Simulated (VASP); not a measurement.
Calculation: PBE GGA + U (Dudarev), VASP's PBE PAW potentials (set 64) (plane waves; VASP).

Input for VASP

File KPOINTS:
```
Automatic mesh
0
Gamma
6 6 6
0 0 0
```

### POSCAR
```
V2O3
1
    2.4732370000     1.4279240000     4.5005950000
   -2.4732370000     1.4279240000     4.5005950000
    0.0000000000    -2.8558480000     4.5005950000
V O
4 6
Direct
  0.3521600000   0.3521600000   0.3521600000
  0.1478400000   0.1478400000   0.1478400000
  0.6478400000   0.6478400000   0.6478400000
  0.8521600000   0.8521600000   0.8521600000
  0.5561000000   0.9439000000   0.2500000000
  0.2500000000   0.5561000000   0.9439000000
  0.9439000000   0.2500000000   0.5561000000
  0.4439000000   0.0561000000   0.7500000000
  0.7500000000   0.4439000000   0.0561000000
  0.0561000000   0.7500000000   0.4439000000
```

INCAR:
```
MAGMOM = 4*2.0 6*0.0
EDIFF = 1E-6
ISIF = 2
GGA = PE
LDAUL = 2 -1
LDAUU = 3.25 0
LDAUJ = 0 0
ISPIN = 2
PREC = Accurate
LMAXMIX = 4   ! l cut-off of mixed one-centre charges
LDAU = .TRUE.
NELM = 100
LDAUTYPE = 2   ! Dudarev
SYSTEM = V2O3
LWAVE = .FALSE.
LREAL = .FALSE.   ! projection in real space or not
LASPH = .TRUE.
ISMEAR = -1   ! Fermi-Dirac
ALGO = Normal   ! blocked Davidson
LORBIT = 11   ! lm-projected
ENCUT = 800   ! plane-wave cut-off (eV)
SIGMA = 0.1   ! width (eV)
LCHARG = .FALSE.
```

POTCAR, in this order: V_sv O (PBE.64 set). Program: vasp_std.

The run wrote:

File OSZICAR:
```
       N       E                     dE             d eps       ncg     rms          rms(c)
DAV:   1     0.160931210433E+04    0.16093E+04   -0.63657E+04  7184   0.243E+03
DAV:   2     0.981295827640E+02   -0.15112E+04   -0.14447E+04  7456   0.670E+02
DAV:   3    -0.882730045051E+02   -0.18640E+03   -0.18218E+03  8144   0.221E+02
DAV:   4    -0.954288287416E+02   -0.71558E+01   -0.67538E+01  9144   0.400E+01
DAV:   5    -0.955604747872E+02   -0.13165E+00   -0.13023E+00  8584   0.560E+00    0.546E+01
DAV:   6    -0.778693406174E+02    0.17691E+02   -0.16021E+02  8768   0.718E+01    0.224E+01
DAV:   7    -0.780126999195E+02   -0.14336E+00   -0.20331E+01  8952   0.299E+01    0.184E+01
DAV:   8    -0.786366532724E+02   -0.62395E+00   -0.17981E+00  8744   0.816E+00    0.793E+00
DAV:   9    -0.788623516590E+02   -0.22570E+00   -0.71872E-01  8504   0.518E+00    0.232E+00
DAV:  10    -0.789150702971E+02   -0.52719E-01   -0.93993E-02  8400   0.227E+00    0.130E+00
DAV:  11    -0.789423688880E+02   -0.27299E-01   -0.17205E-02  8200   0.784E-01    0.537E-01
DAV:  12    -0.789508117690E+02   -0.84429E-02   -0.93512E-03  8832   0.512E-01    0.265E-01
DAV:  13    -0.789514224455E+02   -0.61068E-03   -0.87129E-04  8288   0.198E-01    0.908E-02
DAV:  14    -0.789514611842E+02   -0.38739E-04   -0.69948E-05  8504   0.511E-02    0.454E-02
DAV:  15    -0.789514718542E+02   -0.10670E-04   -0.25603E-05  8104   0.245E-02    0.192E-02
DAV:  16    -0.789514780367E+02   -0.61825E-05   -0.57153E-06  7320   0.178E-02    0.947E-03
DAV:  17    -0.789514788886E+02   -0.85189E-06   -0.14634E-06  5488   0.841E-03
   1 F= -.78951479E+02 E0= -.78946626E+02  d E =-.970513E-02  mag=     8.0000
```

File OUTCAR:
```
------------------------ aborting loop because EDIFF is reached ----------------------------------------
  FORCE on cell =-STRESS in cart. coord.  units (eV):
  Direction    XX          YY          ZZ          XY          YZ          ZX
  --------------------------------------------------------------------------------------
  Total       18.5159801     18.5159788     17.4625858     -0.0000000      0.0000000     -0.0000000
  in kB      311.0751185    311.0750977    293.3777166     -0.0000000      0.0000000     -0.0000000
  external PRESSURE =     305.1759776 kB  Pullay stress =       0.0000000 kB
  volume of cell :       95.37
      direct lattice vectors                 reciprocal lattice vectors
     2.473237000  1.427924000  4.500595000     0.202164208  0.116719564  0.074064281
    -2.473237000  1.427924000  4.500595000    -0.202164208  0.116719564  0.074064281
     0.000000000 -2.855848000  4.500595000     0.000000000 -0.233439128  0.074064281
  FREE ENERGIE OF THE ION-ELECTRON SYSTEM (eV)
  ---------------------------------------------------
  free  energy   TOTEN  =       -78.9514788886 eV

  energy  without entropy=      -78.9417737596  energy(sigma->0) =      -78.94662632

 total charge

# of ion       s       p       d       tot
------------------------------------------
    1        2.251   6.279   2.996  11.526
    2        2.251   6.279   2.996  11.526
    3        2.251   6.279   2.996  11.526
    4        2.251   6.279   2.996  11.526
    5        1.557   3.572   0.000   5.128
    6        1.557   3.572   0.000   5.128
    7        1.557   3.572   0.000   5.128
    8        1.557   3.572   0.000   5.128
    9        1.557   3.572   0.000   5.128
   10        1.557   3.572   0.000   5.128
--------------------------------------------------
tot         18.345  46.547  11.983  76.875

 magnetization (x)

# of ion       s       p       d       tot
------------------------------------------
    1        0.019   0.019   1.882   1.920
    2        0.019   0.019   1.882   1.920
    3        0.019   0.019   1.882   1.920
    4        0.019   0.019   1.882   1.920
    5       -0.003  -0.014   0.000  -0.016
    6       -0.003  -0.014   0.000  -0.016
    7       -0.003  -0.014   0.000  -0.016
    8       -0.003  -0.014   0.000  -0.016
    9       -0.003  -0.014   0.000  -0.016
   10       -0.003  -0.014   0.000  -0.016
--------------------------------------------------
tot          0.060  -0.005   7.527   7.582
```
(Selected blocks of OUTCAR.)

OUTCAR:
```
 val. band max:        8.5081517209   @ k =   0.0000   0.0000   0.0000

 cond. band min:       8.7076330222   @ k =   0.1667   0.1667   0.1667


 Fermi energy:         8.5516365619

 spin component 1

 k-point     1 :       0.0000    0.0000    0.0000
  band No.  band energies     occupation
      1     -57.2230      1.00000
      2     -57.1880      1.00000
      3     -57.1794      1.00000
      4     -57.1539      1.00000
      5     -31.4456      1.00000
      6     -31.3495      1.00000
      7     -31.1662      1.00000
      8     -31.1586      1.00000
      9     -31.1011      1.00000
     10     -31.1011      1.00000
     11     -31.0544      1.00000
     12     -31.0544      1.00000
     13     -30.9216      1.00000
     14     -30.9216      1.00000
     15     -30.8807      1.00000
     16     -30.8807      1.00000
     17     -12.2616      1.00000
     18     -10.7026      1.00000
     19     -10.7026      1.00000
     20     -10.4673      1.00000
     21     -10.3974      1.00000
     22     -10.3974      1.00000
     23       0.5874      1.00000
     24       0.9149      1.00000
     25       0.9149      1.00000
     26       1.5890      1.00000
     27       1.5890      1.00000
     28       1.6762      1.00000
     29       2.4310      1.00000
     30       2.4310      1.00000
     31       2.6475      1.00000
     32       3.0497      1.00000
     33       3.0497      1.00000
     34       3.3885      1.00000
     35       4.2446      1.00000
     36       4.2446      1.00000
     37       4.3264      1.00000
     38       5.1144      1.00000
     39       5.1144      1.00000
     40       5.2894      1.00000
     41       6.6697      1.00000
     42       6.6697      1.00000
     43       6.8282      1.00000
     44       6.8282      1.00000
     45       7.2055      1.00000
     46       7.2055      1.00000
     47       8.4152      0.79652
     48       8.4152      0.79652
     49       8.5082      0.60703
...
```

The moments were started parallel, and other spin orders were not tried in this run.

The structure was generated: V2O3 was put into an ordered model structure, which need not be its known phase. The cell was not relaxed at this level. The run is one of a series of settings (ENCUT = 800 against the base run), some of them coarse on purpose. A gapless solution with U can be a metastable orbital state.
